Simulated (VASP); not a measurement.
Consider the following.

```
CELL_PARAMETERS angstrom
      4.45246     0.00000     0.00000
      0.00000     4.45246     0.00000
      0.00000     0.00000     3.14776
ATOMIC_POSITIONS crystal
  Ir 0.00000 0.00000 0.00000
  Ir 0.50000 0.50000 0.50000
  O  0.30894 0.30894 0.00000
  O  0.80894 0.19106 0.50000
  O  0.19106 0.80894 0.50000
  O  0.69106 0.69106 0.00000
```

Level of theory: LDA (Ceperley-Alder, Perdew-Zunger), VASP's LDA PAW potentials (set 64) (plane waves; VASP 6.6.1). Run with 600 eV cut-off, 10×10×14 Γ-centred mesh, first-order Methfessel-Paxton smearing of 0.10 eV, potentials Ir O.

Each row applies one change to this cell, which was relaxed at other settings and keeps the small stress of the first row; at a fixed cut-off the stress holds a Pulay part, so it need not integrate to ΔE exactly. Stress is in GPa, positive when the cell is compressed.

```json
[
 {"change": "none", "ΔE (meV/atom)": "0.0", "σxx": "-0.33", "σyy": "-0.33", "σzz": "-0.30", "largest shear component, with its sign (GPa)": "0.00"},
 {"change": "uniaxial strain of +0.5 % along z with the ions relaxed", "ΔE (meV/atom)": "0.5", "σxx": "-1.52", "σyy": "-1.52", "σzz": "-3.71", "largest shear component, with its sign (GPa)": "0.00"},
 {"change": "uniaxial strain of -0.5 % along z with the ions relaxed", "ΔE (meV/atom)": "0.7", "σxx": "0.84", "σyy": "0.84", "σzz": "3.35", "largest shear component, with its sign (GPa)": "0.00"},
 {"change": "uniaxial strain of +1.0 % along z with the ions relaxed", "ΔE (meV/atom)": "2.1", "σxx": "-2.61", "σyy": "-2.61", "σzz": "-7.16", "largest shear component, with its sign (GPa)": "0.00"},
 {"change": "uniaxial strain of -1.0 % along z with the ions relaxed", "ΔE (meV/atom)": "[?]", "σxx": "[?]", "σyy": "[?]", "σzz": "[?]", "largest shear component, with its sign (GPa)": "[?]"},
 {"change": "uniaxial strain of +1.5 % along z with the ions relaxed", "ΔE (meV/atom)": "4.8", "σxx": "-3.65", "σyy": "-3.65", "σzz": "-10.54", "largest shear component, with its sign (GPa)": "0.00"},
 {"change": "uniaxial strain of -1.5 % along z with the ions relaxed", "ΔE (meV/atom)": "5.5", "σxx": "3.45", "σyy": "3.45", "σzz": "10.62", "largest shear component, with its sign (GPa)": "0.00"},
 {"change": "uniaxial strain of +2.0 % along z with the ions relaxed", "ΔE (meV/atom)": "[?]", "σxx": "[?]", "σyy": "[?]", "σzz": "[?]", "largest shear component, with its sign (GPa)": "[?]"},
 {"change": "uniaxial strain of -2.0 % along z with the ions relaxed", "ΔE (meV/atom)": "9.7", "σxx": "4.85", "σyy": "4.85", "σzz": "14.34", "largest shear component, with its sign (GPa)": "0.00"},
 {"change": "uniaxial strain of +2.5 % along z with the ions relaxed", "ΔE (meV/atom)": "13.5", "σxx": "-5.56", "σyy": "-5.56", "σzz": "-17.09", "largest shear component, with its sign (GPa)": "0.00"},
 {"change": "uniaxial strain of -2.5 % along z with the ions relaxed", "ΔE (meV/atom)": "15.1", "σxx": "6.32", "σyy": "6.32", "σzz": "18.10", "largest shear component, with its sign (GPa)": "0.00"},
 {"change": "uniaxial strain of +3.0 % along z with the ions relaxed", "ΔE (meV/atom)": "19.5", "σxx": "-6.45", "σyy": "-6.45", "σzz": "-20.26", "largest shear component, with its sign (GPa)": "0.00"},
 {"change": "uniaxial strain of -3.0 % along z with the ions relaxed", "ΔE (meV/atom)": "21.7", "σxx": "7.87", "σyy": "7.87", "σzz": "21.90", "largest shear component, with its sign (GPa)": "0.00"}
]
```

Fill in the missing entries.

- uniaxial strain of +2.0 % along z with the ions relaxed, ΔE (meV/atom): 8.7
- uniaxial strain of +2.0 % along z with the ions relaxed, σxx: -4.63
- uniaxial strain of +2.0 % along z with the ions relaxed, σyy: -4.63
- uniaxial strain of +2.0 % along z with the ions relaxed, σzz: -13.85
- uniaxial strain of +2.0 % along z with the ions relaxed, largest shear component, with its sign (GPa): 0.00
- uniaxial strain of -1.0 % along z with the ions relaxed, ΔE (meV/atom): 2.5
- uniaxial strain of -1.0 % along z with the ions relaxed, σxx: 2.11
- uniaxial strain of -1.0 % along z with the ions relaxed, σyy: 2.11
- uniaxial strain of -1.0 % along z with the ions relaxed, σzz: 6.96
- uniaxial strain of -1.0 % along z with the ions relaxed, largest shear component, with its sign (GPa): 0.00

Failed runs are left out, and for metals the shear rows, which the mesh's noise covers.

The compound is IrO2 in the rutile structure.
